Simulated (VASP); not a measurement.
OSZICAR of a VASP run on B32N31:

**OSZICAR**
```
...
RMM:   4    -0.549985965163E+03    0.21290E-01   -0.32884E-01   316   0.142E+00    0.965E-01
RMM:   5    -0.549987918438E+03   -0.19533E-02   -0.66037E-02   316   0.644E-01    0.283E-01
RMM:   6    -0.549988304804E+03   -0.38637E-03   -0.16848E-02   316   0.298E-01    0.878E-02
RMM:   7    -0.549988465284E+03   -0.16048E-03   -0.28649E-03   327   0.121E-01    0.754E-02
RMM:   8    -0.549988452142E+03    0.13142E-04   -0.82565E-04   314   0.637E-02    0.240E-02
RMM:   9    -0.549988450566E+03    0.15754E-05   -0.14895E-04   308   0.271E-02    0.162E-02
RMM:  10    -0.549988450769E+03   -0.20265E-06   -0.54772E-05   241   0.156E-02
   2 F= -.54998845E+03 E0= -.54998845E+03  d E =0.181664E+00
       N       E                     dE             d eps       ncg     rms          rms(c)
DAV:   1    -0.551399119700E+03   -0.14107E+01   -0.16971E+02   324   0.369E+01    0.319E+00
RMM:   2    -0.551544362119E+03   -0.14524E+00   -0.31567E+00   314   0.491E+00    0.144E+00
RMM:   3    -0.551539545309E+03    0.48168E-02   -0.45586E-01   315   0.178E+00    0.993E-01
RMM:   4    -0.551537136071E+03    0.24092E-02   -0.73323E-02   316   0.673E-01    0.411E-01
RMM:   5    -0.551537576023E+03   -0.43995E-03   -0.12965E-02   314   0.296E-01    0.988E-02
RMM:   6    -0.551537757838E+03   -0.18182E-03   -0.33330E-03   317   0.128E-01    0.352E-02
RMM:   7    -0.551537800114E+03   -0.42276E-04   -0.65339E-04   328   0.549E-02    0.284E-02
RMM:   8    -0.551537795452E+03    0.46625E-05   -0.13913E-04   303   0.247E-02    0.116E-02
RMM:   9    -0.551537797169E+03   -0.17180E-05   -0.26016E-05   211   0.108E-02
   3 F= -.55153780E+03 E0= -.55153780E+03  d E =-.136768E+01
       N       E                     dE             d eps       ncg     rms          rms(c)
DAV:   1    -0.551713424626E+03   -0.17563E+00   -0.52119E+01   324   0.203E+01    0.167E+00
RMM:   2    -0.551765693750E+03   -0.52269E-01   -0.93758E-01   314   0.270E+00    0.810E-01
RMM:   3    -0.551763757466E+03    0.19363E-02   -0.12690E-01   314   0.966E-01    0.452E-01
RMM:   4    -0.551764218315E+03   -0.46085E-03   -0.24970E-02   317   0.375E-01    0.183E-01
RMM:   5    -0.551764444038E+03   -0.22572E-03   -0.29657E-03   316   0.147E-01    0.655E-02
RMM:   6    -0.551764514529E+03   -0.70492E-04   -0.77275E-04   323   0.621E-02    0.169E-02
RMM:   7    -0.551764523512E+03   -0.89822E-05   -0.13916E-04   296   0.253E-02    0.928E-03
RMM:   8    -0.551764525296E+03   -0.17848E-05   -0.28006E-05   208   0.108E-02
   4 F= -.55176453E+03 E0= -.55176453E+03  d E =-.226728E+00
       N       E                     dE             d eps       ncg     rms          rms(c)
DAV:   1    -0.551773815848E+03   -0.92923E-02   -0.16210E+00   356   0.358E+00    0.274E-01
RMM:   2    -0.551775434671E+03   -0.16188E-02   -0.28967E-02   314   0.470E-01    0.143E-01
RMM:   3    -0.551775370883E+03    0.63788E-04   -0.40220E-03   314   0.169E-01    0.745E-02
RMM:   4    -0.551775392901E+03   -0.22018E-04   -0.78612E-04   317   0.657E-02    0.296E-02
RMM:   5    -0.551775398769E+03   -0.58679E-05   -0.94221E-05   282   0.257E-02
   5 F= -.55177540E+03 E0= -.55177540E+03  d E =-.237602E+00
       N       E                     dE             d eps       ncg     rms          rms(c)
DAV:   1    -0.551815415370E+03   -0.40022E-01   -0.21670E+01   324   0.130E+01    0.104E+00
RMM:   2    -0.551836526557E+03   -0.21111E-01   -0.38876E-01   314   0.174E+00    0.541E-01
RMM:   3    -0.551836334327E+03    0.19223E-03   -0.55544E-02   314   0.626E-01    0.291E-01
RMM:   4    -0.551836781935E+03   -0.44761E-03   -0.11103E-02   317   0.243E-01    0.115E-01
RMM:   5    -0.551836876132E+03   -0.94197E-04   -0.13554E-03   315   0.969E-02    0.316E-02
RMM:   6    -0.551836916211E+03   -0.40079E-04   -0.40271E-04   320   0.400E-02    0.125E-02
RMM:   7    -0.551836919874E+03   -0.36635E-05   -0.55307E-05   232   0.156E-02
   6 F= -.55183692E+03 E0= -.55183692E+03  d E =-.615211E-01
       N       E                     dE             d eps       ncg     rms          rms(c)
DAV:   1    -0.551849817079E+03   -0.12901E-01   -0.20443E+00   340   0.399E+00    0.317E-01
RMM:   2    -0.551851781849E+03   -0.19648E-02   -0.36741E-02   314   0.532E-01    0.167E-01
RMM:   3    -0.551851763042E+03    0.18807E-04   -0.52374E-03   314   0.191E-01    0.905E-02
RMM:   4    -0.551851797252E+03   -0.34210E-04   -0.10401E-03   317   0.741E-02    0.349E-02
RMM:   5    -0.551851804890E+03   -0.76376E-05   -0.12547E-04   297   0.294E-02    0.953E-03
RMM:   6    -0.551851808353E+03   -0.34637E-05   -0.38820E-05   228   0.121E-02
   7 F= -.55185181E+03 E0= -.55185181E+03  d E =-.764096E-01
       N       E                     dE             d eps       ncg     rms          rms(c)
DAV:   1    -0.551863031010E+03   -0.11226E-01   -0.41905E+00   324   0.583E+00    0.416E-01
RMM:   2    -0.551866971993E+03   -0.39410E-02   -0.70280E-02   314   0.743E-01    0.224E-01
RMM:   3    -0.551866918468E+03    0.53526E-04   -0.99130E-03   314   0.267E-01    0.120E-01
RMM:   4    -0.551866954710E+03   -0.36242E-04   -0.19122E-03   317   0.104E-01    0.454E-02
RMM:   5    -0.551866973227E+03   -0.18517E-04   -0.24873E-04   318   0.410E-02    0.161E-02
RMM:   6    -0.551866978569E+03   -0.53417E-05   -0.62268E-05   239   0.169E-02
   8 F= -.55186698E+03 E0= -.55186698E+03  d E =-.151702E-01
       N       E                     dE             d eps       ncg     rms          rms(c)
DAV:   1    -0.551868016289E+03   -0.10431E-02   -0.19228E-01   356   0.125E+00    0.891E-02
RMM:   2    -0.551868187977E+03   -0.17169E-03   -0.31964E-03   314   0.158E-01    0.479E-02
RMM:   3    -0.551868182278E+03    0.56989E-05   -0.44980E-04   314   0.568E-02    0.258E-02
RMM:   4    -0.551868182941E+03   -0.66249E-06   -0.86632E-05   304   0.221E-02
   9 F= -.55186818E+03 E0= -.55186818E+03  d E =-.163746E-01
       N       E                     dE             d eps       ncg     rms          rms(c)
DAV:   1    -0.551871277694E+03   -0.30954E-02   -0.87673E-01   324   0.268E+00    0.198E-01
RMM:   2    -0.551872240426E+03   -0.96273E-03   -0.15160E-02   314   0.345E-01    0.103E-01
RMM:   3    -0.551872238734E+03    0.16916E-05   -0.19210E-03   314   0.120E-01    0.583E-02
RMM:   4    -0.551872229284E+03    0.94500E-05   -0.42347E-04   317   0.487E-02    0.178E-02
RMM:   5    -0.551872235047E+03   -0.57629E-05   -0.61526E-05   254   0.189E-02
  10 F= -.55187224E+03 E0= -.55187224E+03  d E =-.405211E-02
       N       E                     dE             d eps       ncg     rms          rms(c)
DAV:   1    -0.551872271563E+03   -0.42279E-04   -0.85838E-03   356   0.265E-01    0.191E-02
RMM:   2    -0.551872278983E+03   -0.74197E-05   -0.13284E-04   314   0.322E-02    0.101E-02
RMM:   3    -0.551872278626E+03    0.35648E-06   -0.16995E-05   191   0.113E-02    0.559E-03
RMM:   4    -0.551872278416E+03    0.21070E-06   -0.26567E-06   183   0.405E-03
  11 F= -.55187228E+03 E0= -.55187228E+03  d E =-.409548E-02
       N       E                     dE             d eps       ncg     rms          rms(c)
DAV:   1    -0.551873331929E+03   -0.10533E-02   -0.16666E-01   340   0.117E+00    0.922E-02
RMM:   2    -0.551873480725E+03   -0.14880E-03   -0.27610E-03   314   0.149E-01    0.474E-02
RMM:   3    -0.551873481214E+03   -0.48831E-06   -0.41720E-04   316   0.535E-02    0.260E-02
RMM:   4    -0.551873483354E+03   -0.21404E-05   -0.86935E-05   292   0.213E-02
  12 F= -.55187348E+03 E0= -.55187348E+03  d E =-.120494E-02
       N       E                     dE             d eps       ncg     rms          rms(c)
DAV:   1    -0.551873488999E+03   -0.77858E-05   -0.49355E-04   356   0.627E-02    0.621E-03
RMM:   2    -0.551873489726E+03   -0.72678E-06   -0.97516E-06   187   0.899E-03    0.375E-03
RMM:   3    -0.551873489829E+03   -0.10265E-06   -0.12689E-06   161   0.306E-03    0.204E-03
RMM:   4    -0.551873489848E+03   -0.19367E-07   -0.16280E-07    78   0.152E-03
  13 F= -.55187349E+03 E0= -.55187349E+03  d E =-.121143E-02
       N       E                     dE             d eps       ncg     rms          rms(c)
DAV:   1    -0.551874113468E+03   -0.62364E-03   -0.13098E-01   324   0.102E+00    0.732E-02
RMM:   2    -0.551874211167E+03   -0.97699E-04   -0.18607E-03   314   0.121E-01    0.390E-02
RMM:   3    -0.551874210328E+03    0.83878E-06   -0.30450E-04   316   0.448E-02    0.186E-02
RMM:   4    -0.551874214414E+03   -0.40858E-05   -0.65051E-05   252   0.174E-02
  14 F= -.55187421E+03 E0= -.55187421E+03  d E =-.724566E-03
       N       E                     dE             d eps       ncg     rms          rms(c)
DAV:   1    -0.551874228135E+03   -0.17807E-04   -0.27445E-03   364   0.147E-01    0.113E-02
RMM:   2    -0.551874230629E+03   -0.24941E-05   -0.42573E-05   234   0.184E-02    0.646E-03
RMM:   3    -0.551874230746E+03   -0.11654E-06   -0.67364E-06   185   0.674E-03    0.313E-03
RMM:   4    -0.551874230841E+03   -0.94997E-07   -0.12322E-06   136   0.252E-03
  15 F= -.55187423E+03 E0= -.55187423E+03  d E =-.740993E-03
       N       E                     dE             d eps       ncg     rms          rms(c)
DAV:   1    -0.551874429321E+03   -0.19858E-03   -0.96053E-02   324   0.873E-01    0.612E-02
RMM:   2    -0.551874504703E+03   -0.75382E-04   -0.14165E-03   314   0.105E-01    0.323E-02
RMM:   3    -0.551874500020E+03    0.46833E-05   -0.21738E-04   314   0.387E-02    0.152E-02
RMM:   4    -0.551874502633E+03   -0.26132E-05   -0.49279E-05   239   0.153E-02
  16 F= -.55187450E+03 E0= -.55187450E+03  d E =-.271792E-03
```

Q: Which electronic solver shows in the log?

A: Each ionic step opens with blocked Davidson (DAV) and then goes on with RMM-DIIS (RMM). The INCAR had ALGO = Fast.

Q: Can the final energy be trusted as converged?

A: The calculation finished and met its thresholds. It stopped with EDIFF = 1E-5, NELM = 100, NSW = 60 and EDIFFG = -0.03 after 16 ionic steps (PBE GGA, plane waves, VASP's PBE PAW potentials (set 64)).  The cell is charged, with a uniform compensating background. The supercell is sampled at Γ alone, which is coarse: total energies, pressure and levels can be off, energies of defects by several tenths of an eV.

The cell is a supercell with a defect, built from BN (zinc blende): vac_N, charge +1. The run is not spin-polarised, so no state with unpaired spins was tried.
